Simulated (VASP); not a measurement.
# MgSnO2: relaxation of cell and atoms with PBE

Crystal: MgSnO2.

```
Mg Sn O
1.0
     1.51842    0.87666    7.06391
    -1.51842    0.87666    7.06391
     0.00000   -1.75332    7.06391
Mg Sn O
1 1 2
Direct
  0.50000 0.50000 0.50000
  0.00000 0.00000 0.00000
  0.26400 0.26400 0.26400
  0.73600 0.73600 0.73600
```

The cell was built by a generator and needn't be a form met in nature.

| Property | Result |
| --- | --- |
| Program | VASP 6.6.1 |
| Task | relaxation of cell and atoms |
| Functional | PBE |
| Potentials or basis | VASP PAW PBE potentials, release 64 (Mg, Sn_d, O) |
| Cutoff | 520 eV |
| k mesh | 6 × 6 × 6 |
| Occupations | gaussian, width 0.15 eV |
| Spin | no spin polarisation |
| Further INCAR settings | PREC = Normal; ALGO = Fast; EDIFF = 0.0001; IBRION = 2; EDIFFG = -0.08; NSW = 24; ISIF = 3 |

The relaxed volume is 12.86 Å³/atom and the relaxed cell is a = 6.043 Å, b = 6.043 Å, c = 6.043 Å, α = 30.84°, β = 30.84°, γ = 30.84°. The space group after relaxing (to 0.05 Å) is R-3m (No. 166), the energy gained by relaxing is 895.1 meV/atom and the ionic steps are 17. The pressure after relaxing is 0.4 GPa and the largest force after relaxing is 0.073 eV/Å. The band gap on the k mesh is 0.08 eV, indirect (least direct gap 1.35 eV).

Forces on the atoms (eV/Å):
```
Mg   0.000  0.000  0.000
Sn   0.000  0.000  0.000
O    0.000  0.000  0.073
O    0.000  0.000 -0.073
```

Stress tensor (GPa, compression positive):
```
 0.82  0.00  0.00
 0.00  0.82  0.00
 0.00  0.00 -0.32
```

Step by step:
```csv
step,energy change (eV),largest force (eV/Å),pressure (GPa),volume (Å³)
1,0.0000,0.1054,5.39,56.42
2,-0.7618,0.7993,0.51,60.05
3,-1.0753,1.6003,-3.91,62.91
4,-1.1240,1.8764,-5.67,63.91
5,-1.8123,2.5741,-4.29,59.98
6,-0.6674,0.3394,16.76,45.44
7,-1.7161,2.1241,1.14,53.97
8,-2.2684,0.9774,0.65,52.62
9,-2.3617,0.0562,0.55,51.74
10,-2.9418,0.6866,2.15,51.48
11,-2.8555,2.8781,7.91,49.04
12,-3.1969,1.7075,3.69,50.68
13,-3.5311,0.5221,-4.11,53.72
14,-3.5313,0.5567,-4.01,53.61
15,-3.5665,0.2044,3.42,50.46
16,-3.5804,0.0850,0.28,51.50
17,-3.5804,0.0731,0.44,51.46
```

Final structure:
```
Mg Sn O
1.0
     1.60710    0.92786    5.75133
    -1.60710    0.92786    5.75133
     0.00000   -1.85572    5.75133
Mg Sn O
1 1 2
Direct
  0.50000 0.50000 0.50000
  0.00000 0.00000 0.00000
  0.23207 0.23207 0.23207
  0.76793 0.76793 0.76793
```

Levels at points of the mesh, in eV from the valence-band top:
```tsv
k point	band 12	band 13	band 14	band 15	band 16	band 17
(0.00, 0.00, 0.00)	-2.18	-1.85	-1.85	2.78	6.15	8.42
(0.50, 0.00, 0.00)	-2.69	-2.53	-0.33	1.22	4.93	5.94
(0.50, 0.50, 0.00)	-2.45	-2.12	-1.53	0.08	5.46	5.78
(0.50, 0.50, 0.50)	-1.77	-1.77	0.00	1.35	6.91	8.56
```

Run time: 9.9 min on 1 thread of AMD EPYC 9R45 96-Core Processor (Zen 5), with other jobs on the host, peak memory 0.26 GiB.

Caveat: spin-orbit coupling is left out, which moves the levels of the heavy elements; the relaxation stopped at a loose force limit of 0.08 eV/Å, so its end isn't a converged minimum. A k mesh can miss the band edges.
